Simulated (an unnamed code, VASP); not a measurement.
# MnGe3O8 (a cell with a defect): VASP beside the unnamed code

The input INCAR:

```
ALGO     = Normal         # electronic algorithm
EDIFF    = 1E-6           # SCF threshold, eV
ENCUT    = 520            # plane-wave cutoff, eV
GGA      = PE             # functional
ISIF     = 2              # what is computed and relaxed
ISMEAR   = 0              # smearing method
ISPIN    = 2              # spin polarisation
ISYM     = 0            
LASPH    = T              # aspherical terms in the spheres
LCHARG   = T              # write CHGCAR
LDAU     = T              # DFT+U
LDAUJ    = 0 0 0        
LDAUL    = -1 2 -1        # shell
LDAUPRINT= 1            
LDAUTYPE = 2            
LDAUU    = 0 3.9 0        # U, eV
LELF     = T              # ELF
LMAXMIX  = 4              # l up to which the mixer works
LORBIT   = 11             # projections on sites
LREAL    = F              # projectors in reciprocal space
LVHAR    = T            
LWAVE    = F              # write WAVECAR
MAGMOM   = 0 0 0.01 2.84 -0.01 -0.01 0 -0.02 -0.01 -0.01 0 -0.02 # initial moments
NBANDS   = 68             # bands
NELM     = 150            # most SCF steps
PREC     = Accurate       # precision mode
SIGMA    = 0.02           # smearing width, eV
```

KPOINTS

```
k-points
0
Gamma
  3 3 2
```

File POSCAR:

```
MnGe3O8
1.0
    4.3966000000      0.0000000000      0.0000000000
    0.0000000000      4.3966000000      0.0000000000
    0.0000000000      0.0000000000      5.7252000000
Ge Mn O
3 1 8
Direct
    0.0000000000      0.0000000000      0.0000000000
    0.0000000000      0.0000000000      0.5000000000
    0.5000000000      0.5000000000      0.2500000000
    0.5000000000      0.5000000000      0.7500000000
    0.3063000000      0.3063000000      0.0000000000
    0.3063000000      0.3063000000      0.5000000000
    0.1937000000      0.8063000000      0.2500000000
    0.1937000000      0.8063000000      0.7500000000
    0.6937000000      0.6937000000      0.0000000000
    0.6937000000      0.6937000000      0.5000000000
    0.8063000000      0.1937000000      0.2500000000
    0.8063000000      0.1937000000      0.7500000000
```

Input for the unnamed code:

```yaml
crystal:
  lattice:
    - [4.3966, 0.0, 0.0]
    - [0.0, 4.3966, 0.0]
    - [0.0, 0.0, 5.7252]
  atoms:
    - { symbol: Ge, position: [0.0, 0.0, 0.0] }
    - { symbol: Ge, position: [0.0, 0.0, 0.5] }
    - { symbol: Ge, position: [0.5, 0.5, 0.25] }
    - { symbol: Mn, position: [0.5, 0.5, 0.75], spin: 4.5 }
    - { symbol: O, position: [0.3063, 0.3063, 0.0] }
    - { symbol: O, position: [0.3063, 0.3063, 0.5] }
    - { symbol: O, position: [0.1937, 0.8063, 0.25] }
    - { symbol: O, position: [0.1937, 0.8063, 0.75] }
    - { symbol: O, position: [0.6937, 0.6937, 0.0] }
    - { symbol: O, position: [0.6937, 0.6937, 0.5] }
    - { symbol: O, position: [0.8063, 0.1937, 0.25] }
    - { symbol: O, position: [0.8063, 0.1937, 0.75] }
  symmetry: { detect: false, time_reversal: true }
magnetization:
  spin_polarized: true
hamiltonian:
  xc: pbe
  pseudopotentials: { kind: paw }
  hubbard:
    sites:
      - { site: 3, l: d, u_eff: 3.9, starting_ns: [{ spin: up, occupation_matrix: s3up }, { spin: down, occupation_matrix: s3down }] }
    occupation_matrices:
      s3up:
        matrix:
          - [0.999999, 0.0, 0.0, 0.0, 0.0]
          - [0.0, 0.999999, 0.0, 0.0, 0.0]
          - [0.0, 0.0, 0.999999, 0.0, 0.0]
          - [0.0, 0.0, 0.0, 0.999999, 0.0]
          - [0.0, 0.0, 0.0, 0.0, 0.999999]
      s3down:
        matrix:
          - [1.0e-06, 0.0, 0.0, 0.0, 0.0]
          - [0.0, 1.0e-06, 0.0, 0.0, 0.0]
          - [0.0, 0.0, 1.0e-06, 0.0, 0.0]
          - [0.0, 0.0, 0.0, 1.0e-06, 0.0]
          - [0.0, 0.0, 0.0, 0.0, 1.0e-06]
basis:
  ecutwfc: 420
kpoints:
  mp_grid: { grid: [3, 3, 2] }
scf:
  occupations: { method: gaussian, width: 0.02 }
  lower_state_search: "off"
  max_iter: 200
output:
  forces: true
  stress: true
```

Alike in both runs: task single point; functional PBE; k mesh 3 × 3 × 2; occupations gaussian, width 0.02 eV; collinear spin; Hubbard terms Mn d U = 3.9 eV.

|  | VASP | unnamed code |
| --- | --- | --- |
| version | VASP 6.6.1 | unnamed code |
| potentials or method | VASP PAW PBE potentials, release 64 (Ge_d, Mn_pv, O) | PAW, plane waves, scalar-relativistic |
| plane-wave cutoff (eV) | 520 | 420 |
| valence electrons in the cell | 103 | 105 |

```tsv
	VASP	unnamed code	unnamed code less VASP
pressure (GPa)	13.8	13.3	-0.48
largest component of the traceless stress (GPa)	3.26	3.13	-0.125
rms of the force components (eV/Å)	0.128	0.113	-0.0154
net moment per atom (μB)	0.25	0.25	0.000
size of the moment on the site where the two differ most (μB)	2.96	2.58	-0.376
```

Site moments also hang on the region over which each program counts them. The programs project onto different local orbitals, so the same U acts differently. Atom by atom the forces differ by 0.021 eV/Å (rms over components). The two sets of potentials don't hold the same shells in valence. The unnamed code warned: «specified_occupation_not_kept».

Caveats: the k mesh is coarse (spacing up to 0.55 Å⁻¹), so the values aren't converged. The state reached can hang on the start; a lower one may exist.

How long it took:

|  | VASP | unnamed code |
| --- | --- | --- |
| wall time | not given | 9.1 s |
| run on | 1 core | 4 threads |
| processor | Intel Xeon Platinum 8488C (Sapphire Rapids) | Arm Neoverse V1 |
| launch command | `mpirun -np 1 vasp_std > vasp.out` | `dft run input.yaml --threads 4 --pin off --max-ram 9216MiB --backend cpu --events-out ev --progress --plain --runs-dir out` |

Each run was timed once on a shared host, so it is rough. A time includes anything else that the run computed. The unnamed code was a development build. These times show the scale of the cost.
